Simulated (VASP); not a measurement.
A convergence study with VASP on SiNi (space group no. 62 when undisturbed): a few settings are varied, all else stays as given below, so the limit is that of these other settings. One atom is moved off its site, so that forces are finite.

```xyz
8
Lattice="5.1570 0.0000 0.0000 0.0000 3.3313 0.0000 0.0000 0.0000 5.5865" Properties=species:S:1:pos:R:3 pbc="T T T"
Si     4.2343     2.4984     3.3031
Si     0.9226     0.8328     2.3334
Si     3.5011     0.8328     0.4599
Si     1.6558     2.4984     5.1266
Ni     2.6195     0.8328     3.8464
Ni     2.5375     2.4984     1.7401
Ni     5.1160     2.4984     1.0532
Ni     0.0410     0.8328     4.5333
```

These are PBE GGA, VASP's PBE PAW potentials (set 64) (plane waves; VASP 6.6.1) values and carry that method's errors. The last row used: 300 eV cut-off, 7×10×6 Γ-centred mesh, Gaussian smearing of 0.10 eV, potentials Si Ni.

| setting | E (eV/atom) | pressure (GPa) | largest force (eV/Å) | irreducible k-points |
|---|---|---|---|---|
| NBANDS = 28 | -5.9015 | 3.70 | 0.477 | 132 |
| NBANDS = 29 | -5.9460 | 3.24 | 0.467 | 132 |
| NBANDS = 30 | -5.9486 | 3.18 | 0.477 | 132 |
| NBANDS = 31 | -5.9486 | 3.19 | 0.477 | 132 |
| NBANDS = 32 | -5.9486 | 3.19 | 0.477 | 132 |
| NBANDS = 34 | -5.9486 | 3.18 | 0.477 | 132 |
| NBANDS = 38 | -5.9486 | 3.16 | 0.477 | 132 |
| NBANDS = 44 | -5.9486 | 3.21 | 0.477 | 132 |
| NBANDS = 60 | -5.9486 | 3.21 | 0.477 | 132 |

VASP warned of too few bands at NBANDS = 28; NBANDS = 29; NBANDS = 30.

Left out are rungs that failed or repeat a setting and relaxations that didn't move; long series are thinned to 24 rows.

The structure comes from a computed database's SiNi entry (space group no. 62). The cell was not relaxed at this level, it is distorted from the ideal structure. The run is not spin-polarised, so no magnetic state was tried.
